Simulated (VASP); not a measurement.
Level of theory: PBE GGA, VASP's PBE PAW potentials (set 64) (plane waves; VASP).

Input for VASP

**KPOINTS**
```
Automatic mesh
0
Gamma
5 5 5
0 0 0
```

**INCAR**
```
SYSTEM = K2S
PREC = Accurate
ENCUT = 400
EDIFF = 1E-6
NELM = 100
ALGO = Normal
LREAL = .FALSE.
LASPH = .TRUE.
ISMEAR = 0
SIGMA = 0.05
GGA = PE
LWAVE = .FALSE.
LCHARG = .FALSE.
ISIF = 2
```

File POSCAR:
```
K2S
1
    0.0000000000     3.6693530000     3.6421670000
    3.6281550000     0.0000000000     3.6421670000
    3.6281550000     3.6693530000     0.0000000000
K S
2 1
Direct
  0.2500000000   0.2500000000   0.2500000000
  0.7500000000   0.7500000000   0.7500000000
 -0.0088000000   0.0088000000   0.0088000000
```

POTCAR, in this order: K_sv S (PBE.64 set). Program: vasp_std.

Problem. Predict the energy per atom (σ→0), pressure.

Solution. 
```json
{
  "energy per atom (σ→0)": "-3.127 eV/atom",
  "pressure": "1.55 GPa"
}
```

### OSZICAR
```
...
DAV:   8    -0.938084699824E+01   -0.16790E-01   -0.22537E-01  1000   0.216E+00    0.508E-01
DAV:   9    -0.937664339161E+01    0.42036E-02   -0.64142E-02  1200   0.936E-01    0.447E-01
DAV:  10    -0.938143756479E+01   -0.47942E-02   -0.74742E-03   960   0.411E-01    0.113E-01
DAV:  11    -0.938176366295E+01   -0.32610E-03   -0.21337E-03  1144   0.177E-01    0.384E-02
DAV:  12    -0.938196477021E+01   -0.20111E-03   -0.66936E-04   960   0.993E-02    0.540E-02
DAV:  13    -0.938196177556E+01    0.29947E-05   -0.76434E-05  1232   0.296E-02    0.141E-02
DAV:  14    -0.938196239360E+01   -0.61805E-06   -0.17934E-06   808   0.751E-03
   1 F= -.93819624E+01 E0= -.93819624E+01  d E =-.175218E-13
```

The compound is K2S in the antifluorite structure. The cell was not relaxed at this level, atoms are displaced from their ideal sites.
